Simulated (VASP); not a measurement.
Level of theory: vdW-DF2, VASP's PBE PAW potentials (set 64) (plane waves; VASP 6.6.1).

VASP ran on this input.

INCAR:
```
AGGAC  =  0.0
ALGO  =  Normal
EDIFF  =  1E-7
ENCUT  =  520
GGA  =  ML
ISIF  =  2
ISMEAR  =  1
LASPH  =  .TRUE.
LCHARG  =  .FALSE.
LMAXMIX  =  4
LREAL  =  .FALSE.
LUSE_VDW  =  .TRUE.
LWAVE  =  .FALSE.
NELM  =  100
PREC  =  Accurate
SIGMA  =  0.1
SYSTEM  =  NiAl
ZAB_VDW  =  -1.8867
```

File POSCAR:
```
NiAl
1.0
  2.9940906318   0.0000000000   0.0000000000
  0.0000000000   2.9940906318   0.0000000000
  0.0000000000   0.0000000000   2.9940906318
Al Ni
1 1
direct
  0.5000000000   0.5000000000   0.5000000000
  0.0000000000   0.0000000000   0.0000000000
```

**KPOINTS**
```
Automatic mesh
0
gamma
12 12 12
```

POTCAR, in this order: Al Ni (PBE.64 set). Program: vasp_std.

Output

OSZICAR:
```
       N       E                     dE             d eps       ncg     rms          rms(c)
DAV:   1     0.450490275718E+02    0.45049E+02   -0.56279E+03  1688   0.132E+03
DAV:   2    -0.466068037923E+01   -0.49710E+02   -0.47479E+02  1686   0.204E+02
DAV:   3    -0.598232655884E+01   -0.13216E+01   -0.13000E+01  2006   0.427E+01
DAV:   4    -0.600702252283E+01   -0.24696E-01   -0.24683E-01  2016   0.534E+00
DAV:   5    -0.600775575369E+01   -0.73323E-03   -0.73321E-03  2024   0.922E-01    0.952E+00
DAV:   6    -0.765252961547E+01   -0.16448E+01   -0.43274E+01  1904   0.109E+02    0.135E+01
DAV:   7    -0.508674509097E+01    0.25658E+01   -0.13271E+01  1856   0.674E+01    0.935E-01
DAV:   8    -0.508072383303E+01    0.60213E-02   -0.33055E-01  2086   0.656E+00    0.868E-01
DAV:   9    -0.507093330598E+01    0.97905E-02   -0.43959E-02  1958   0.348E+00    0.122E-01
DAV:  10    -0.507089972970E+01    0.33576E-04   -0.15784E-03  1952   0.574E-01    0.499E-02
DAV:  11    -0.507087490226E+01    0.24827E-04   -0.21035E-04  2298   0.172E-01    0.154E-02
DAV:  12    -0.507087214212E+01    0.27601E-05   -0.66183E-06  1918   0.238E-02    0.712E-03
DAV:  13    -0.507087103781E+01    0.11043E-05   -0.67192E-06  2204   0.318E-02    0.272E-03
DAV:  14    -0.507087114692E+01   -0.10912E-06   -0.17320E-07   966   0.634E-03    0.708E-04
DAV:  15    -0.507087119871E+01   -0.51783E-07   -0.27810E-08   912   0.187E-03
   1 F= -.50708712E+01 E0= -.50708703E+01  d E =-.278587E-05
```

OUTCAR:
```
------------------------ aborting loop because EDIFF is reached ----------------------------------------
  FORCE on cell =-STRESS in cart. coord.  units (eV):
  Direction    XX          YY          ZZ          XY          YZ          ZX
  --------------------------------------------------------------------------------------
  Total       -1.2145625     -1.2145625     -1.2145625      0.0000000     -0.0000000      0.0000000
  in kB      -72.4995998    -72.4995998    -72.4995998      0.0000000     -0.0000000      0.0000000
  external PRESSURE =     -72.4995998 kB  Pullay stress =       0.0000000 kB
  volume of cell :       26.84
      direct lattice vectors                 reciprocal lattice vectors
     2.994090632  0.000000000  0.000000000     0.333991226  0.000000000  0.000000000
     0.000000000  2.994090632  0.000000000     0.000000000  0.333991226  0.000000000
     0.000000000  0.000000000  2.994090632     0.000000000  0.000000000  0.333991226
 POSITION                                       TOTAL-FORCE (eV/Angst)
 -----------------------------------------------------------------------------------
      1.49705      1.49705      1.49705         0.000000      0.000000      0.000000
      0.00000      0.00000      0.00000         0.000000      0.000000      0.000000
 -----------------------------------------------------------------------------------
    total drift:                                0.000000      0.000000      0.000000
  FREE ENERGIE OF THE ION-ELECTRON SYSTEM (eV)
  ---------------------------------------------------
  free  energy   TOTEN  =        -5.0708711987 eV

  energy  without entropy=       -5.0708684128  energy(sigma->0) =       -5.07087027
```
(Selected blocks of OUTCAR.)

File OUTCAR:
```
 val. band max:        8.6106445748   @ k =   0.3333   0.1667   0.0000

 cond. band min:       8.6607784215   @ k =   0.4167   0.4167   0.4167


 Fermi energy:         8.6543380443

 k-point     1 :       0.0000    0.0000    0.0000
  band No.  band energies     occupation
      1      -1.6540      2.00000
      2       5.9337      2.00000
      3       5.9337      2.00000
      4       7.2853      2.00000
      5       7.2853      2.00000
      6       7.2853      2.00000
      7      13.6655      0.00000
      8      13.6655      0.00000
      9      13.6655      0.00000
     10      16.5269      0.00000

 k-point     2 :       0.0833    0.0000    0.0000
  band No.  band energies     occupation
      1      -1.5362      2.00000
      2       5.9232      2.00000
      3       5.9580      2.00000
      4       7.2385      2.00000
      5       7.2385      2.00000
      6       7.2901      2.00000
      7      12.5399      0.00000
      8      13.8203      0.00000
      9      13.8203      0.00000
     10      16.5437      0.00000

 k-point     3 :       0.1667    0.0000    0.0000
  band No.  band energies     occupation
      1      -1.1847      2.00000
      2       5.8465      2.00000
      3       6.0251      2.00000
      4       7.1166      2.00000
      5       7.1166      2.00000
      6       7.3033      2.00000
      7      10.7827      0.00000
      8      14.2673      0.00000
      9      14.2673      0.00000
     10      16.5926      0.00000

 k-point     4 :       0.2500    0.0000    0.0000
  band No.  band energies     occupation
      1      -0.6056      2.00000
      2       5.5406      2.00000
      3       6.1190      2.00000
      4       6.9623      2.00000
      5       6.9623      2.00000
      6       7.3213      2.00000
      7       9.3002     -0.00000
      8      14.9679      0.00000
      9      14.9679      0.00000
     10      16.6685      0.00000

 k-point     5 :       0.3333    0.0000    0.0000
...
```

The compound is NiAl in the CsCl type structure. This cell is one point of a volume scan, at 1.06 of the reference volume. The run is not spin-polarised, so no magnetic state was tried. The electron count is odd and the run is not spin-polarised, which forces a metal.
